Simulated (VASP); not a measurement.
# LuSe (I4/mmm) in VASP: a series of runs

LuSe is run at these levels: PBEsol; tasks: single point.

Everything below comes from runs of VASP 6.6.1. Logs are shortened: lines on timing, memory, paths and dates and some standing lists are left out, and cuts for length are marked.

**1. The cell of the first run**

Symmetry: I4/mmm, No. 139, tetragonal system. Conventional cell: a = 3.843 Å, b = 3.843 Å, c = 5.328 Å, α = 90.00°, β = 90.00°, γ = 90.00°. Lu (site symmetry 4/mmm) has 6 Se at 2.66 to 2.72 Å within 3.5 Å. Within 3.5 Å of Se (site symmetry 4/mmm) lie 6 Lu at 2.66 to 2.72 Å.

**2. Single point, PBEsol (19.68 Å³/atom)**

Contents of INCAR:

```
ALGO     = Normal         # electronic algorithm
EDIFF    = 1E-6           # SCF threshold, eV
ENCUT    = 520            # plane-wave cutoff, eV
GGA      = PS             # functional
ISIF     = 2              # what is computed and relaxed
ISMEAR   = 0              # smearing method
LASPH    = T              # aspherical terms in the spheres
LCHARG   = F              # write CHGCAR
LREAL    = F              # projectors in reciprocal space
LWAVE    = F              # write WAVECAR
NBANDS   = 22             # bands
NELM     = 60             # most SCF steps
PREC     = Accurate       # precision mode
SIGMA    = 0.15           # smearing width, eV
```

Contents of KPOINTS:

```
k-points
0
Gamma
  16 16 16
```

Contents of POSCAR:

```
LuSe
1.0
    0.0000000000      2.7177366551      2.6639254693
    2.7177366551      0.0000000000      2.6639254693
    2.7177366551      2.7177366551      0.0000000000
Lu Se
1 1
Direct
    0.5000000000      0.5000000000      0.5000000000
    0.0000000000      0.0000000000      0.0000000000
```

Potentials or basis: VASP PAW PBE potentials, release 64 (Lu, Se).

On the command line:

```sh
$ cat potpaw_PBE.64/Lu/POTCAR potpaw_PBE.64/Se/POTCAR > POTCAR
$ mpirun -np 1 vasp_std > vasp.out
```

OUTCAR:

```text
EDIFF = 1E-6
   ENCUT = 520
   GGA = PS
   ISIF = 2
   ISMEAR = 0
   LASPH = T
   LREAL = F
   NELM = 60
   PREC = Accurate

 ion  position               nearest neighbor table
   1  0.500  0.500  0.500-   2 2.66   2 2.66   2 2.72   2 2.72   2 2.72   2 2.72
   2  0.000  0.000  0.000-   1 2.66   1 2.66   1 2.72   1 2.72   1 2.72   1 2.72

  LATTYP: Found a body centered tetragonal cell.
 ALAT       =     3.8434600366
 C/A-ratio  =     1.3862121338

  Lattice vectors:

 A1 = (   0.0000000000,  -2.7177366551,  -2.6639254693)
 A2 = (   0.0000000000,   2.7177366551,  -2.6639254693)
 A3 = (   2.7177366551,   0.0000000000,   2.6639254693)

Analysis of symmetry for initial positions (statically):
=====================================================================
 Subroutine PRICEL returns:
 Original cell was already a primitive cell.

 Routine SETGRP: Setting up the symmetry group for a
 body centered tetragonal supercell.

 Subroutine GETGRP returns: Found 16 space group operations
 (whereof 16 operations were pure point group operations)
 out of a pool of 16 trial point group operations.

The static configuration has the point symmetry D_4h.

Analysis of symmetry for dynamics (positions and initial velocities):
=====================================================================
 Subroutine PRICEL returns:
 Original cell was already a primitive cell.

 Routine SETGRP: Setting up the symmetry group for a
 body centered tetragonal supercell.

 Subroutine GETGRP returns: Found 16 space group operations
 (whereof 16 operations were pure point group operations)
 out of a pool of 16 trial point group operations.

The dynamic configuration has the point symmetry D_4h.

 Subroutine INISYM returns: Found 16 space group operations
 (whereof 16 operations are pure point group operations),
 and found     1 'primitive' translations

----------------------------------------------------------------------------------------

                                     Primitive cell

  volume of cell :      39.3520

  direct lattice vectors                    reciprocal lattice vectors
     0.000000000  2.717736655  2.663925469    -0.183976619  0.183976619  0.187692939
     2.717736655  0.000000000  2.663925469     0.183976619 -0.183976619  0.187692939
     2.717736655  2.717736655  0.000000000     0.183976619  0.183976619 -0.187692939

  length of vectors
     3.805600010  3.805600010  3.843460037     0.320816819  0.320816819  0.320816819

  position of ions in fractional coordinates (direct lattice)
     0.500000000  0.500000000  0.500000000
     0.000000000  0.000000000  0.000000000

  ion indices of the primitive-cell ions
   primitive index   ion index
                 1           1
                 2           2

----------------------------------------------------------------------------------------

 KPOINTS: k-points

Automatic generation of k-mesh.
 Grid dimensions read from file:
 generate k-points for:   16   16   16

 Generating k-lattice:

  Cartesian coordinates                     Fractional coordinates (reciprocal lattice)
    -0.011498539  0.011498539  0.011730809     0.062500000  0.000000000  0.000000000
     0.011498539 -0.011498539  0.011730809     0.000000000  0.062500000  0.000000000
     0.011498539  0.011498539 -0.011730809    -0.000000000 -0.000000000  0.062500000

  Length of vectors
     0.020051051  0.020051051  0.020051051

  Shift w.r.t. Gamma in fractional coordinates (k-lattice)
     0.000000000  0.000000000  0.000000000

 Subroutine IBZKPT returns following result:
 ===========================================

 Found    349 irreducible k-points:

 Following reciprocal coordinates:
            Coordinates               Weight
  0.000000  0.000000  0.000000      1.000000
  0.062500  0.000000  0.000000      8.000000
  0.125000  0.000000  0.000000      8.000000
  0.187500 -0.000000  0.000000      8.000000
  0.250000  0.000000  0.000000      8.000000
  0.312500 -0.000000  0.000000      8.000000
[... 16 lines left out ...]
 -0.125000  0.062500  0.000000      8.000000
 -0.062500  0.062500  0.000000      4.000000
 [... further k-points ...]
   k-points           NKPTS =    349   k-points in BZ     NKDIM =    349   number of bands    NBANDS=     22
   number of dos      NEDOS =    301   number of ions     NIONS =      2
   total plane-waves  NPLWV =  23520
   dimension x,y,z NGX =    28 NGY =   28 NGZ =   30
   dimension x,y,z NGXF=    56 NGYF=   56 NGZF=   60
   ions per type =               1   1
   NGX,Y,Z   is equivalent  to a cutoff of  12.23, 12.23, 12.98 a.u.
   NGXF,Y,Z  is equivalent  to a cutoff of  24.46, 24.46, 25.95 a.u.
 SYSTEM =  unknown system
   PREC   = accura    normal or accurate (medium, high low for compatibility)
   ISTART =      0    job   : 0-new  1-cont  2-samecut
   ICHARG =      2    charge: 1-file 2-atom 10-const
   ISPIN  =      1    spin polarized calculation?
   LNONCOLLINEAR =      F non collinear calculations
[... 29 lines left out ...]
   GGA     = PS    functional components
   LHFCALC =     F    Hartree Fock is set to
   AEXX    =    0.0000 exact exchange contribution
   IVDW    =     0    specifies the selected vdW correction
   LEPSILON=     F    determine dielectric tensor
   LRPA    =     F    only Hartree local field effects (RPA)
 non-spin polarized calculation
 Gauss-broadening in eV      SIGMA  =   0.15
  energy-cutoff  :      520.00
  volume of cell :       39.35
 maximum number of plane-waves:      1075
   NGX = 15   NGY = 15   NGZ = 15

 number of electron      30.9999999 magnetization

 Free energy of the ion-electron system (eV)
  ---------------------------------------------------
  ext. energy  EPLUGINS =         0.00000000
  ---------------------------------------------------
  free energy    TOTEN  =       -11.92055003 eV

  energy without entropy =      -11.91102877  energy(sigma->0) =      -11.91578940

 E-fermi :   6.3982     XC(G=0): -11.7457

 val. band max:        6.3977544603   @ k =  -0.2500   0.3125   0.1875
 cond. band min:       6.4005620123   @ k =   0.1875  -0.0000   0.0000
 fundamental gap:      0.0028075520
 Fermi energy:         6.3981949176

 k-point     1 :       0.0000    0.0000    0.0000
  band No.  band energies     occupation
      1     -50.6594      2.00000
      2     -21.3559      2.00000
      3     -21.3477      2.00000
      4     -21.3477      2.00000
      5      -9.8675      2.00000
      6       0.3303      2.00000
[... 14 lines left out ...]
     21       7.6046      0.00000
     22      13.0558      0.00000

 k-point     2 :       0.0625    0.0000    0.0000
  band No.  band energies     occupation
      1     -50.6590      2.00000
      2     -21.3641      2.00000
      3     -21.3520      2.00000
      4     -21.3486      2.00000
      5      -9.8150      2.00000
      6       0.3184      2.00000
[... 14 lines left out ...]
     21       7.9260      0.00000
     22      13.2650      0.00000

 k-point     3 :       0.1250    0.0000    0.0000
  band No.  band energies     occupation
      1     -50.6581      2.00000
      2     -21.3969      2.00000
      3     -21.3548      2.00000
      4     -21.3514      2.00000
      5      -9.6626      2.00000
      6       0.2708      2.00000
[... 14 lines left out ...]
     21       8.7592      0.00000
     22      13.8486      0.00000

 k-point     4 :       0.1875   -0.0000    0.0000
  band No.  band energies     occupation
      1     -50.6566      2.00000
      2     -21.4466      2.00000
      3     -21.3575      2.00000
      4     -21.3555      2.00000
      5      -9.4250      2.00000
      6       0.1494      2.00000
[... 14 lines left out ...]
     21       9.8031      0.00000
     22      14.5984      0.00000

 k-point     5 :       0.2500    0.0000    0.0000
  band No.  band energies     occupation
      1     -50.6550      2.00000
      2     -21.5044      2.00000
      3     -21.3605      2.00000
      4     -21.3603      2.00000
      5      -9.1268      2.00000
      6      -0.1643      2.00000
[... 417 lines left out ...]
 k-point    22 :      -0.1875    0.0625    0.0000
  band No.  band energies     occupation
      1     -50.6559      2.00000
      2     -21.4628      2.00000
      3     -21.3721      2.00000
      4     -21.3530      2.00000
      5      -9.3132      2.00000
      6       0.0558      2.00000
[... 14 lines left out ...]
     21      10.3066      0.00000
     22      14.8406      0.00000

 k-point    23 :      -0.1250    0.0625    0.0000
  band No.  band energies     occupation
      1     -50.6574      2.00000
      2     -21.4114      2.00000
      3     -21.3680      2.00000
      4     -21.3496      2.00000
      5      -9.5625      2.00000
      6       0.2281      2.00000
[... 14 lines left out ...]
     21       9.2890      0.00000
     22      14.2360      0.00000

 k-point    24 :      -0.0625    0.0625    0.0000
  band No.  band energies     occupation
      1     -50.6585      2.00000
      2     -21.3744      2.00000
      3     -21.3631      2.00000
      4     -21.3480      2.00000
      5      -9.7356      2.00000
      6       0.2960      2.00000
[... 14 lines left out ...]
     21       8.3184      0.00000
     22      13.5850      0.00000

 [... further k-points ...]
[... 5 lines left out ...]
  --------------------------------------------------------------------------------------
  -------------------------------------------------------------------------------------
  Total        1.9388650      1.9388650      3.5214654      0.0000000     -0.0000000     -0.0000000
  in kB       78.9389508     78.9389508    143.3729422      0.0000000     -0.0000000     -0.0000000
  external PRESSURE =     100.4169479 kB  Pullay stress =       0.0000000 kB

 VOLUME and BASIS-vectors are now :
 -----------------------------------------------------------------------------
  energy-cutoff  :      520.00
  volume of cell :       39.35
      direct lattice vectors                 reciprocal lattice vectors
     0.000000000  2.717736655  2.663925469    -0.183976619  0.183976619  0.187692939
     2.717736655  0.000000000  2.663925469     0.183976619 -0.183976619  0.187692939
     2.717736655  2.717736655  0.000000000     0.183976619  0.183976619 -0.187692939

 POSITION                                       TOTAL-FORCE (eV/Angst)
 -----------------------------------------------------------------------------------
      2.71774      2.71774      2.66393         0.000000     -0.000000      0.000000
      0.00000      0.00000      0.00000        -0.000000      0.000000      0.000000
 -----------------------------------------------------------------------------------
    total drift:                                0.000000      0.000000      0.000000

  FREE ENERGIE OF THE ION-ELECTRON SYSTEM (eV)
  ---------------------------------------------------
  free  energy   TOTEN  =       -11.9205500284 eV

  energy  without entropy=      -11.9110287720  energy(sigma->0) =      -11.91578940
```

Wall time 2 min (1 thread of Intel Xeon 6975P-C (Granite Rapids), shared host); peak memory 0.43 GiB.

Results:

```
Free energy            : -11.9206 eV
Pressure               : 10.0 GPa
Band gap on the k mesh : zero (an odd number of electrons rules out a gap without spin polarisation)
```

Stress tensor (GPa, compression positive):
```
 7.89  0.00  0.00
 0.00  7.89  0.00
 0.00  0.00 14.34
```

Levels at points of the mesh, in eV from the Fermi level:
```tsv
k point	band 14	band 15	band 16	band 17	band 18	band 19
(0.00, 0.00, 0.00)	-2.76	-2.68	-0.42	-0.42	-0.21	0.63
(0.50, 0.00, 0.00)	-5.42	-5.41	1.83	2.91	2.98	3.04
(0.50, 0.50, 0.00)	-4.01	-4.01	-2.75	1.61	2.20	4.18
(0.50, 0.00, 0.50)	-3.90	-3.89	-2.75	1.64	2.15	4.13
```

Caveat: the stress differs along the axes, from 8 to 14 GPa; the PAW data sets were made with another functional, which shifts forces and pressure a little; spin-orbit coupling is left out, which moves the levels of the heavy elements.

**3. Single point, PBEsol (23.10 Å³/atom)**

This run uses another cell than the first one, of 23.10 Å³/atom.

Contents of INCAR:

```
SYSTEM = LuSe
  PREC = Accurate
  ENCUT = 520
  EDIFF = 1E-6
  ISMEAR = 0
  SIGMA = 0.15
  LREAL = .FALSE.
  LASPH = .TRUE.
  NELM = 80
  ALGO = Normal
  ISIF = 2
  LWAVE = .FALSE.
  LCHARG = .FALSE.
  GGA = PS
  NBANDS = 22
```

Contents of KPOINTS:

```
Automatic mesh
0
G
  16 16 16
  0 0 0
```

Contents of POSCAR:

```
LuSe
1.0
    0.0000000000      2.7913649445      2.9644295711
    2.7913649445      0.0000000000      2.9644295711
    2.7913649445      2.7913649445      0.0000000000
Lu Se
1 1
Direct
    0.5000000000      0.5000000000      0.5000000000
    0.0000000000      0.0000000000      0.0000000000
```

Potentials or basis: VASP PAW PBE potentials, release 64 (Lu, Se).

On the command line:

```sh
$ cat potpaw_PBE.64/Lu/POTCAR potpaw_PBE.64/Se/POTCAR > POTCAR
$ mpirun -np 1 vasp_std > vasp.out
```

Run time: 18 min. Hardware: 1 thread of AMD EPYC, shared host; peak memory 0.46 GiB.

The run converged. Its results:

- Free energy: -11.9312 eV
- Pressure: -4.8 GPa
- Band gap on the k mesh: zero (an odd number of electrons rules out a gap without spin polarisation)

Stress tensor (GPa, compression positive):
```
-2.30  0.00  0.00
 0.00 -2.30  0.00
 0.00  0.00 -9.69
```

Levels at points of the mesh, in eV from the Fermi level:
| k point | band 13 | band 14 | band 15 | band 16 | band 17 | band 18 | band 19 | band 20 |
| --- | --- | --- | --- | --- | --- | --- | --- | --- |
| (0.00, 0.00, 0.00) | -3.06 | -2.96 | -2.96 | -0.52 | -0.48 | 0.02 | 0.02 | 0.82 |
| (0.50, 0.00, 0.00) | -6.18 | -5.02 | -5.02 | 1.41 | 2.41 | 2.45 | 2.66 | 4.98 |
| (0.50, 0.50, 0.00) | -6.12 | -3.88 | -3.88 | -2.20 | 0.94 | 1.73 | 3.51 | 3.51 |
| (0.50, 0.00, 0.50) | -5.87 | -4.19 | -4.09 | -2.20 | 0.71 | 1.96 | 3.22 | 3.70 |

Caveat: the stress differs along the axes, from -10 to -2 GPa; the PAW data sets were made with another functional, which shifts forces and pressure a little; spin-orbit coupling is left out, which moves the levels of the heavy elements.

**4. Single point, PBEsol (23.10 Å³/atom)**

This run uses another cell than the first one, of 23.10 Å³/atom.

Contents of INCAR:

```
SYSTEM = LuSe
PREC = Accurate ; ENCUT = 520
EDIFF = 1E-7 ; ISMEAR = 0
SIGMA = 0.15 ; LREAL = .False.
LASPH = .True. ; NELM = 80
ALGO = Normal ; ISIF = 2
LWAVE = .False. ; LCHARG = .False.
GGA = PS ; NBANDS = 22
```

Contents of KPOINTS:

```
Automatic mesh
0
Gamma
  16 16 16
  0 0 0
```

Contents of POSCAR:

```
LuSe
1.0
    0.0000000000      2.8289787545      2.8861241253
    2.8289787545      0.0000000000      2.8861241253
    2.8289787545      2.8289787545      0.0000000000
Lu Se
1 1
Direct
    0.5000000000      0.5000000000      0.5000000000
    0.0000000000      0.0000000000      0.0000000000
```

On the command line:

```sh
$ cat potpaw_PBE.64/Lu/POTCAR potpaw_PBE.64/Se/POTCAR > POTCAR
$ mpirun -np 1 vasp_std > vasp.out
```

It took 8.9 min on 1 thread of AMD EPYC 7R13, shared host; peak memory 0.46 GiB.

Results (log left out):

| Item | Value |
| --- | --- |
| Free energy | -11.9711 eV |
| Pressure | -5.6 GPa |
| Band gap on the k mesh | zero (an odd number of electrons rules out a gap without spin polarisation) |

Stress tensor (GPa, compression positive):
```
-4.64  0.00  0.00
 0.00 -4.64  0.00
 0.00  0.00 -7.41
```

Levels at points of the mesh, in eV from the Fermi level:
```tsv
k point	band 13	band 14	band 15	band 16	band 17	band 18	band 19	band 20
(0.00, 0.00, 0.00)	-3.03	-3.00	-3.00	-0.29	-0.25	-0.12	-0.12	0.65
(0.50, 0.00, 0.00)	-6.19	-5.01	-5.01	1.42	2.38	2.49	2.56	5.15
(0.50, 0.50, 0.00)	-6.04	-4.01	-4.01	-2.21	0.82	1.80	3.51	3.51
(0.50, 0.00, 0.50)	-5.95	-4.12	-4.09	-2.21	0.76	1.87	3.42	3.56
```

Caveat: the cell stands under tension; the PAW data sets were made with another functional, which shifts forces and pressure a little; spin-orbit coupling is left out, which moves the levels of the heavy elements.

**5. Single point, PBEsol (23.10 Å³/atom)**

This run uses another cell than the first one, of 23.10 Å³/atom.

Contents of INCAR:

```
ALGO     = Normal         # electronic algorithm
EDIFF    = 1E-7           # SCF threshold, eV
ENCUT    = 520            # plane-wave cutoff, eV
GGA      = PS             # functional
ISIF     = 2              # what is computed and relaxed
ISMEAR   = 0              # smearing method
LASPH    = True           # aspherical terms in the spheres
LCHARG   = False          # write CHGCAR
LREAL    = False          # projectors in reciprocal space
LWAVE    = False          # write WAVECAR
NBANDS   = 22             # bands
NELM     = 100            # most SCF steps
PREC     = Accurate       # precision mode
SIGMA    = 0.15           # smearing width, eV
```

Contents of KPOINTS:

```
k-points
0
Gamma
  16 16 16
```

Contents of POSCAR:

```
LuSe
1.0
    0.0000000000      2.8669485087      2.8101829282
    2.8669485087      0.0000000000      2.8101829282
    2.8669485087      2.8669485087      0.0000000000
Lu Se
1 1
Direct
    0.5000000000      0.5000000000      0.5000000000
    0.0000000000      0.0000000000      0.0000000000
```

On the command line:

```sh
$ cat potpaw_PBE.64/Lu/POTCAR potpaw_PBE.64/Se/POTCAR > POTCAR
$ mpirun -np 1 vasp_std > vasp.out
```

Wall time 7 min (1 thread of AMD EPYC 7R13, shared host); peak memory 0.46 GiB.

The run converged. Its results:

| Quantity | Value |
| --- | --- |
| Free energy | -11.9709 eV |
| Pressure | -5.6 GPa |
| Band gap on the k mesh | zero (an odd number of electrons rules out a gap without spin polarisation) |

Stress tensor (GPa, compression positive):
```
-6.56  0.00  0.00
 0.00 -6.56  0.00
 0.00  0.00 -3.57
```

Levels at points of the mesh, in eV from the Fermi level:
| k point | band 12 | band 13 | band 14 | band 15 | band 16 | band 17 | band 18 | band 19 | band 20 | band 21 |
| --- | --- | --- | --- | --- | --- | --- | --- | --- | --- | --- |
| (0.00, 0.00, 0.00) | -6.19 | -3.02 | -3.02 | -2.99 | -0.25 | -0.23 | -0.23 | -0.06 | 0.61 | 0.75 |
| (0.50, 0.00, 0.00) | -6.19 | -6.19 | -5.01 | -5.01 | 1.42 | 2.37 | 2.49 | 2.56 | 5.15 | 5.40 |
| (0.50, 0.50, 0.00) | -6.19 | -5.92 | -4.13 | -4.13 | -2.21 | 0.75 | 1.88 | 3.48 | 3.48 | 3.77 |
| (0.50, 0.00, 0.50) | -6.20 | -6.02 | -4.05 | -4.03 | -2.21 | 0.79 | 1.83 | 3.44 | 3.57 | 3.70 |

Caveat: the cell stands under tension; the PAW data sets were made with another functional, which shifts forces and pressure a little; spin-orbit coupling is left out, which moves the levels of the heavy elements.

**6. The runs side by side**

```csv
cell,gap on the mesh (eV),pressure (GPa)
"a = 3.806, b = 3.806, c = 3.843 Å, angles 59.7, 59.7, 60.7°, 2 atoms",none,10.0
"a = 4.072, b = 4.072, c = 3.948 Å, angles 61.0, 61.0, 58.0°, 2 atoms",none,-4.8
"a = 4.041, b = 4.041, c = 4.001 Å, angles 60.3, 60.3, 59.3°, 2 atoms",none,-5.6
"a = 4.015, b = 4.015, c = 4.054 Å, angles 59.7, 59.7, 60.7°, 2 atoms",none,-5.6
```

Alike in all rows: task single point; level PBEsol; potentials or basis VASP PAW PBE potentials, release 64 (Lu, Se); no spin polarisation; k mesh 16 × 16 × 16; cutoff (eV) 520; smearing gaussian 0.15 eV.

Caveats: the PAW data sets were made with another functional, which shifts forces and pressure a little; spin-orbit coupling is left out, which moves the levels of the heavy elements; the cell stands under tension (at least some runs); the stress differs along the axes, from 8 to 14 GPa (at least some runs); the stress differs along the axes, from -10 to -2 GPa (at least some runs).

Total energies depend on the potentials used, so only differences within one code and one set of settings carry meaning.
